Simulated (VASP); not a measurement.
# In20P20H3N in VASP: single point with PBE+D3(BJ)

Aim: the single point of In20P20H3N with PBE+D3(BJ).

All numbers are computed with VASP 6.6.1; they aren't measurements. Logs are shortened: lines on timing, memory, paths and dates and some standing lists are left out, and cuts for length are marked.

**1. Starting point**

The cell holds a slab with vacuum, 44 atoms: a = 8.300 Å, b = 11.738 Å, c = 23.800 Å, α = 90.00°, β = 90.00°, γ = 90.00°.

The cell was built by a generator and needn't be a form met in nature.

**2. Single point, PBE+D3(BJ)**

File INCAR:

```
ALGO = Fast
EDIFF = 1E-6
ENCUT = 400
GGA = PE
ISIF = 2
ISMEAR = 0
ISYM = 0
IVDW = 12
LASPH = True
LCHARG = False
LREAL = Auto
LWAVE = False
NELM = 100
PREC = Accurate
SIGMA = 0.05
```

File KPOINTS:

```
k-points
0
Gamma
  2 2 1
```

File POSCAR:

```
In20P20H3N
1.0
    8.3000193976      0.0000000000      0.0000000000
    0.0000000000     11.7380000000      0.0000000000
    0.0000000000      0.0000000000     23.8000193976
In P N H
20 20 1 3
Direct
    0.0000000000      0.0000000000      0.1050419312
    0.7500000000      0.2500000000      0.1922269378
    0.2500000000      0.2500000000      0.1922269378
    0.5000000000      0.0000000000      0.1050419312
    0.5000000000      0.0000000000      0.2794119445
    0.2500000000      0.2500000000      0.3665969511
    0.7500000000      0.2500000000      0.3665969511
    0.0000000000      0.0000000000      0.2794119445
    0.0000000000      0.0000000000      0.4537819578
    0.5000000000      0.0000000000      0.4537819578
    0.0000000000      0.5000000000      0.1050419312
    0.7500000000      0.7500000000      0.1922269378
    0.2500000000      0.7500000000      0.1922269378
    0.5000000000      0.5000000000      0.1050419312
    0.5000000000      0.5000000000      0.2794119445
    0.2500000000      0.7500000000      0.3665969511
    0.7500000000      0.7500000000      0.3665969511
    0.0000000000      0.5000000000      0.2794119445
    0.0000000000      0.5000000000      0.4537819578
    0.5000000000      0.5000000000      0.4537819578
    0.0000000000      0.3750000000      0.1922269378
    0.5000000000      0.3750000000      0.1922269378
    0.7500000000      0.1250000000      0.1050419312
    0.2500000000      0.1250000000      0.1050419312
    0.5000000000      0.3750000000      0.3665969511
    0.0000000000      0.3750000000      0.3665969511
    0.2500000000      0.1250000000      0.2794119445
    0.7500000000      0.1250000000      0.2794119445
    0.7500000000      0.1250000000      0.4537819578
    0.2500000000      0.1250000000      0.4537819578
    0.0000000000      0.8750000000      0.1922269378
    0.5000000000      0.8750000000      0.1922269378
    0.7500000000      0.6250000000      0.1050419312
    0.2500000000      0.6250000000      0.1050419312
    0.5000000000      0.8750000000      0.3665969511
    0.0000000000      0.8750000000      0.3665969511
    0.2500000000      0.6250000000      0.2794119445
    0.7500000000      0.6250000000      0.2794119445
    0.7500000000      0.6250000000      0.4537819578
    0.2500000000      0.6250000000      0.4537819578
    0.5000000000      0.5000000000      0.5370129824
    0.4154796938      0.4435555805      0.5499179112
    0.6086582072      0.4707709224      0.5499181270
    0.2500000000      0.6250000000      0.5117651038
```

Potentials or basis: VASP PAW PBE potentials, release 64 (In_d, P, N, H).

The run is started by

```
$ cat potpaw_PBE.64/In_d/POTCAR potpaw_PBE.64/P/POTCAR potpaw_PBE.64/N/POTCAR potpaw_PBE.64/H/POTCAR > POTCAR
$ mpirun -np 8 vasp_std > vasp.out
```

OUTCAR:

```text
EDIFF = 1E-6
   ENCUT = 400
   GGA = PE
   ISIF = 2
   ISMEAR = 0
   ISYM = 0
   IVDW = 12
   LASPH = True
   LREAL = Auto
   NELM = 100
   PREC = Accurate
 IVDW          = 12

 ion  position               nearest neighbor table
   1  0.000  0.000  0.105-  31 2.54  24 2.54  23 2.54
   2  0.750  0.250  0.192-  23 2.54  22 2.54  21 2.54  28 2.54
   3  0.250  0.250  0.192-  24 2.54  22 2.54  21 2.54  27 2.54
   4  0.500  0.000  0.105-  32 2.54  24 2.54  23 2.54
   5  0.500  0.000  0.279-  35 2.54  28 2.54  27 2.54  32 2.54
   6  0.250  0.250  0.367-  27 2.54  26 2.54  25 2.54  30 2.54
   7  0.750  0.250  0.367-  28 2.54  26 2.54  25 2.54  29 2.54
   8  0.000  0.000  0.279-  36 2.54  28 2.54  27 2.54  31 2.54
   9  0.000  0.000  0.454-  29 2.54  30 2.54  36 2.54
  10  0.500  0.000  0.454-  29 2.54  30 2.54  35 2.54
  11  0.000  0.500  0.105-  21 2.54  33 2.54  34 2.54
  12  0.750  0.750  0.192-  33 2.54  32 2.54  31 2.54  38 2.54
  13  0.250  0.750  0.192-  34 2.54  32 2.54  31 2.54  37 2.54
  14  0.500  0.500  0.105-  22 2.54  33 2.54  34 2.54
  15  0.500  0.500  0.279-  25 2.54  37 2.54  38 2.54  22 2.54
  16  0.250  0.750  0.367-  37 2.54  36 2.54  35 2.54  40 2.54
  17  0.750  0.750  0.367-  38 2.54  36 2.54  35 2.54  39 2.54
  18  0.000  0.500  0.279-  26 2.54  37 2.54  38 2.54  21 2.54
  19  0.000  0.500  0.454-  39 2.54  40 2.54  26 2.54
  20  0.500  0.500  0.454-  41 1.98  40 2.54  39 2.54  25 2.54
  21  0.000  0.375  0.192-  11 2.54   3 2.54   2 2.54  18 2.54
  22  0.500  0.375  0.192-  14 2.54   3 2.54   2 2.54  15 2.54
  23  0.750  0.125  0.105-   2 2.54   1 2.54   4 2.54
  24  0.250  0.125  0.105-   3 2.54   1 2.54   4 2.54
  25  0.500  0.375  0.367-  15 2.54   7 2.54   6 2.54  20 2.54
  26  0.000  0.375  0.367-  18 2.54   7 2.54   6 2.54  19 2.54
  27  0.250  0.125  0.279-   6 2.54   5 2.54   8 2.54   3 2.54
  28  0.750  0.125  0.279-   7 2.54   5 2.54   8 2.54   2 2.54
  29  0.750  0.125  0.454-   9 2.54  10 2.54   7 2.54
  30  0.250  0.125  0.454-   9 2.54  10 2.54   6 2.54
  31  0.000  0.875  0.192-   1 2.54  12 2.54  13 2.54   8 2.54
  32  0.500  0.875  0.192-   4 2.54  12 2.54  13 2.54   5 2.54
  33  0.750  0.625  0.105-  12 2.54  11 2.54  14 2.54
  34  0.250  0.625  0.105-  13 2.54  11 2.54  14 2.54
  35  0.500  0.875  0.367-   5 2.54  16 2.54  17 2.54  10 2.54
  36  0.000  0.875  0.367-   8 2.54  16 2.54  17 2.54   9 2.54
  37  0.250  0.625  0.279-  16 2.54  15 2.54  18 2.54  13 2.54
  38  0.750  0.625  0.279-  17 2.54  15 2.54  18 2.54  12 2.54
  39  0.750  0.625  0.454-  19 2.54  20 2.54  17 2.54
  40  0.250  0.625  0.454-  44 1.38  20 2.54  19 2.54  16 2.54
  41  0.500  0.500  0.537-  43 1.01  42 1.01  20 1.98
  42  0.415  0.444  0.550-  41 1.01
  43  0.609  0.471  0.550-  41 1.01
  44  0.250  0.625  0.512-  40 1.38

IMPORTANT INFORMATION: All symmetrisations will be switched off!
NOSYMM: (Re-)initialisation of all symmetry stuff for point group C_1.

----------------------------------------------------------------------------------------

                                     Primitive cell

  volume of cell :    2318.7318

  direct lattice vectors                    reciprocal lattice vectors
     8.300019398  0.000000000  0.000000000     0.120481646  0.000000000  0.000000000
     0.000000000 11.738000000  0.000000000     0.000000000  0.085193389  0.000000000
     0.000000000  0.000000000 23.800019398     0.000000000  0.000000000  0.042016772

  length of vectors
     8.300019398 11.738000000 23.800019398     0.120481646  0.085193389  0.042016772

  position of ions in fractional coordinates (direct lattice)
     0.000000000  0.000000000  0.105041931
     0.750000000  0.250000000  0.192226938
     0.250000000  0.250000000  0.192226938
     0.500000000  0.000000000  0.105041931
     0.500000000  0.000000000  0.279411944
     0.250000000  0.250000000  0.366596951
[... 36 lines left out ...]
     0.608658207  0.470770922  0.549918127
     0.250000000  0.625000000  0.511765104

  ion indices of the primitive-cell ions
   primitive index   ion index
                 1           1
                 2           2
                 3           3
                 4           4
                 5           5
                 6           6
[... 36 lines left out ...]
                43          43
                44          44

----------------------------------------------------------------------------------------

 KPOINTS: k-points

Automatic generation of k-mesh.
 Grid dimensions read from file:
 generate k-points for:    2    2    1

 Generating k-lattice:

  Cartesian coordinates                     Fractional coordinates (reciprocal lattice)
     0.060240823  0.000000000  0.000000000     0.500000000  0.000000000  0.000000000
     0.000000000  0.042596694  0.000000000     0.000000000  0.500000000  0.000000000
     0.000000000  0.000000000  0.042016772     0.000000000  0.000000000  1.000000000

  Length of vectors
     0.060240823  0.042596694  0.042016772

  Shift w.r.t. Gamma in fractional coordinates (k-lattice)
     0.000000000  0.000000000  0.000000000

 Subroutine IBZKPT returns following result:
 ===========================================

 Found      4 irreducible k-points:

 Following reciprocal coordinates:
            Coordinates               Weight
  0.000000  0.000000  0.000000      1.000000
  0.500000  0.000000  0.000000      1.000000
  0.000000  0.500000  0.000000      1.000000
  0.500000  0.500000  0.000000      1.000000
   k-points           NKPTS =      4   k-points in BZ     NKDIM =      4   number of bands    NBANDS=    224
   number of dos      NEDOS =    301   number of ions     NIONS =     44
   total plane-waves  NPLWV = 691200
   dimension x,y,z NGX =    54 NGY =   80 NGZ =  160
   dimension x,y,z NGXF=   108 NGYF=  160 NGZF=  320
   ions per type =              20  20   1   3
   NGX,Y,Z   is equivalent  to a cutoff of  10.82, 11.33, 11.18 a.u.
   NGXF,Y,Z  is equivalent  to a cutoff of  21.63, 22.66, 22.35 a.u.
 SYSTEM =  unknown system
   PREC   = accura    normal or accurate (medium, high low for compatibility)
   ISTART =      0    job   : 0-new  1-cont  2-samecut
   ICHARG =      2    charge: 1-file 2-atom 10-const
   ISPIN  =      1    spin polarized calculation?
   LNONCOLLINEAR =      F non collinear calculations
   LSORBIT =      F    spin-orbit coupling
   LASPH  =      T    aspherical Exc in radial PAW
   ENCUT  =  400.0 eV  29.40 Ry    5.42 a.u.  13.54 19.14 38.81*2*pi/ulx,y,z
   NELM   =    100;   NELMIN=  2; NELMDL= -5     # of ELM steps
   EDIFF  = 0.1E-05   stopping-criterion for ELM
   LREAL  =      T    real-space projection
   EDIFFG = 0.1E-04   stopping-criterion for IOM
   NSW    =      0    number of steps for IOM
   IBRION =     -1    ionic relax: 0-MD 1-quasi-New 2-CG
   NFREE  =      0    steps in history (QN), initial steepest desc. (CG)
   ISIF   =      2    stress and relaxation
   ISYM   =      0    0-nonsym 1-usesym 2-fastsym
   POTIM  = 0.5000    time-step for ionic-motion
   TEBEG  =    0.0;   TEEND  =   0.0 temperature during run
   PSTRESS=    0.0 pullay stress
   NELECT =     368.0000    total number of electrons
   NUPDOWN=      -1.0000    fix difference up-down
   EMIN   =  10.00;   EMAX   =-10.00  energy-range for DOS
   EFERMI =   0.00;   METHOD = LEGACY
   ISMEAR =     0;   SIGMA  =   0.05  broadening in eV -4-tet -1-fermi 0-gaus
   EFERMI_NEDOS =   21; number of points for ismear=-14 and -15
   IALGO  =     68    algorithm
   IMIX   =      4    mixing-type and parameters
     AMIX     =   0.40;   BMIX     =  1.00
     AMIX_MAG =   1.60;   BMIX_MAG =  1.00
  volume/ion in A,a.u.               =      52.70       355.63
  Fermi-wavevector in a.u.,A,eV,Ry     =   0.886354  1.674966 10.689058  0.785624
  Thomas-Fermi vector in A             =   2.007509
   LORBIT       =      0    0 simple, 1 ext, 2 COOP (PROOUT), +10 PAW based schemes
   GGA     = PE    functional components
   LHFCALC =     F    Hartree Fock is set to
   AEXX    =    0.0000 exact exchange contribution
   IVDW    =    12    specifies the selected vdW correction
   LEPSILON=     F    determine dielectric tensor
   LRPA    =     F    only Hartree local field effects (RPA)
 non-spin polarized calculation
 RMM-DIIS sequential band-by-band and
 Gauss-broadening in eV      SIGMA  =   0.05
  energy-cutoff  :      400.00
  volume of cell :     2318.73
 maximum number of plane-waves:     42137
   NGX = 27   NGY = 39   NGZ = 77

 number of electron     367.9999920 magnetization

 Free energy of the ion-electron system (eV)
  ---------------------------------------------------
  ext. energy  EPLUGINS =         0.00000000
  ---------------------------------------------------
  free energy    TOTEN  =      -174.47802385 eV

  energy without entropy =     -174.47800439  energy(sigma->0) =     -174.47801412

 E-fermi :  -0.1849     XC(G=0):  -4.7655

 val. band max:       -0.3156315663   @ k =   0.0000   0.5000   0.0000
 cond. band min:      -0.0564374287   @ k =   0.0000   0.0000   0.0000
 fundamental gap:      0.2591941375
 Fermi energy:        -0.1849176179

 k-point     1 :       0.0000    0.0000    0.0000
  band No.  band energies     occupation
      1     -16.3346      2.00000
      2     -14.9372      2.00000
      3     -14.9096      2.00000
      4     -14.9009      2.00000
      5     -14.8829      2.00000
      6     -14.8643      2.00000
[... 188 lines left out ...]
    195       1.7468      0.00000
    196       1.9358      0.00000

 k-point     2 :       0.5000    0.0000    0.0000
  band No.  band energies     occupation
      1     -16.3345      2.00000
      2     -14.9353      2.00000
      3     -14.9055      2.00000
      4     -14.8972      2.00000
      5     -14.8811      2.00000
      6     -14.8630      2.00000
[... 188 lines left out ...]
    195       2.4286      0.00000
    196       2.4950      0.00000

 k-point     3 :       0.0000    0.5000    0.0000
  band No.  band energies     occupation
      1     -16.3346      2.00000
      2     -14.9371      2.00000
      3     -14.9081      2.00000
      4     -14.8994      2.00000
      5     -14.8852      2.00000
      6     -14.8645      2.00000
[... 188 lines left out ...]
    195       1.9911      0.00000
    196       2.0289      0.00000

 k-point     4 :       0.5000    0.5000    0.0000
  band No.  band energies     occupation
      1     -16.3346      2.00000
      2     -14.9353      2.00000
      3     -14.9051      2.00000
      4     -14.8964      2.00000
      5     -14.8825      2.00000
      6     -14.8620      2.00000
[... 188 lines left out ...]
    195       2.3642      0.00000
    196       2.4310      0.00000
 [bands above 196 left out]

------------------------ aborting loop because EDIFF is reached ----------------------------------------

 Edisp (eV)   -9.82774

 E8    (eV) :    -4.4604

  FORCE on cell =-STRESS in cart. coord.  units (eV):
  Direction    XX          YY          ZZ          XY          YZ          ZX
  --------------------------------------------------------------------------------------
  -------------------------------------------------------------------------------------
  Total       2.57574    -3.69454    14.50634     0.80225    -2.82766    -0.46894
  in kB       1.77976    -2.55282    10.02347     0.55433    -1.95383    -0.32403
  external pressure =        3.08 kB  Pullay stress =        0.00 kB

 VOLUME and BASIS-vectors are now :
 -----------------------------------------------------------------------------
  energy-cutoff  :      400.00
  volume of cell :     2318.73
      direct lattice vectors                 reciprocal lattice vectors
     8.300019398  0.000000000  0.000000000     0.120481646  0.000000000  0.000000000
     0.000000000 11.738000000  0.000000000     0.000000000  0.085193389  0.000000000
     0.000000000  0.000000000 23.800019398     0.000000000  0.000000000  0.042016772

 POSITION                                       TOTAL-FORCE (eV/Angst)
 -----------------------------------------------------------------------------------
      0.00000      0.00000      2.50000         0.005970      1.024467      0.959150
      6.22501      2.93450      4.57500        -0.016923     -0.370919      0.148232
      2.07500      2.93450      4.57500         0.018882     -0.384547      0.167488
      4.15001      0.00000      2.50000        -0.005926      1.030916      0.938878
      4.15001      0.00000      6.65001        -0.031168      0.453680     -0.013670
      2.07500      2.93450      8.72501         0.061436     -0.383716     -0.176906
[... 36 lines left out ...]
      5.05187      5.52591     13.08806         0.407270     -0.242441      0.498482
      2.07500      7.33625     12.18002         0.137838      0.895196      0.975903
 -----------------------------------------------------------------------------------
    total drift:                               -0.000442      0.003984      0.004188

  FREE ENERGIE OF THE ION-ELECTRON SYSTEM (eV)
  ---------------------------------------------------
  free  energy   TOTEN  =      -184.3057664323 eV

  energy  without entropy=     -184.3057469763  energy(sigma->0) =     -184.30575670
```

Wall time 5.7 min (8 MPI ranks of AMD EPYC 9R45 (Zen 5), shared host); peak memory 0.52 GiB.

Results:

- Free energy: -184.3058 eV
- Largest force: 2.191 eV/Å
- Band gap on the k mesh: 0.26 eV, indirect (least direct gap 0.32 eV)
- Dispersion energy per atom: -0.223 eV

Forces in eV/Å, atoms in the order of the input:
```
In   0.006  1.024  0.959
In  -0.017 -0.371  0.148
In   0.019 -0.385  0.167
In  -0.006  1.031  0.939
In  -0.031  0.454 -0.014
In   0.061 -0.384 -0.177
In  -0.060 -0.359 -0.068
In   0.040  0.405  0.086
In  -0.035  1.049 -1.008
In   0.036  1.088 -0.928
In  -0.054  1.001  0.953
In   0.007 -0.394  0.174
In  -0.008 -0.229  0.039
In   0.056  0.980  1.006
In   0.102  0.228  0.083
In  -0.167  0.539 -0.342
In   0.276 -0.529  0.154
In  -0.109  0.369 -0.016
In  -0.699  0.850 -1.015
In   0.598  0.360 -2.077
P    0.011 -0.534 -0.232
P   -0.013 -0.522 -0.316
P   -0.001 -0.274 -1.230
P    0.001 -0.274 -1.244
P   -0.104 -0.235  0.150
P    0.108 -0.439  0.250
P    0.011 -0.074 -0.027
P   -0.006 -0.063 -0.004
P    0.013 -0.287  1.228
P   -0.008 -0.304  1.274
P   -0.002 -0.556 -0.243
P    0.002 -0.561 -0.225
P   -0.001 -0.284 -1.259
P   -0.001 -0.198 -1.136
P    0.009 -0.600  0.281
P    0.003 -0.446  0.081
P    0.002 -0.208  0.387
P   -0.003 -0.063 -0.064
P    0.354  0.244  0.432
P   -0.312 -1.060 -0.712
N   -0.345 -0.152  1.411
H   -0.278 -0.489  0.659
H    0.407 -0.242  0.498
H    0.138  0.895  0.976
```

Caveat: the cutoff is under 1.25 times the usual one of these potentials, so pressure, stress and relaxed cells hold a basis-set (Pulay) error; spin-orbit coupling is left out, which moves the levels of the heavy elements. As with any semilocal functional, this PBE gap is likely too small.
